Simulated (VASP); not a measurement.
A convergence study with VASP on Ge (diamond): one setting is varied, all else stays as given below, so the limit is that of these other settings. The cell's lengths are 1 % over those of the tabulated start and one atom is moved, so it is off equilibrium.

```xyz
2
Lattice="0.0000 2.8573 2.8573 2.8573 0.0000 2.8573 2.8573 2.8573 0.0000" Properties=species:S:1:pos:R:3 pbc="T T T"
Ge     0.0000     0.0000     0.0000
Ge     1.4892     1.4286     1.4286
```

Level of theory: PBE GGA, VASP's PBE PAW potentials (set 64) (plane waves; VASP 6.6.1). The tightest run used: 1000 eV cut-off, 9×9×9 Γ-centred mesh, Gaussian smearing of 0.050 eV, potentials Ge_d.

```csv
setting,E (eV/atom),pressure (GPa),largest force (eV/Å),plane waves
ENCUT = 150,22.6775,-1139.38,1.789,202
ENCUT = 200,-2.6682,-141.13,0.561,310
ENCUT = 250,-4.4094,-17.31,0.634,432
```

Question: These are the cheaper rows. Estimate the results at ENCUT = 1000, and how far the last row shown lies from them.

Answer: 
```tsv
quantity	tightest run	last row shown is off by
E (eV/atom)	-4.5031	0.0936
pressure (GPa)	1.66	-18.97
largest force (eV/Å)	0.641	-0.007
```

Left out are rungs that failed or repeat a setting and relaxations that didn't move; long series are thinned to 24 rows.

The compound is Ge in the diamond structure. The cell was not relaxed at this level, it is distorted from the ideal structure.
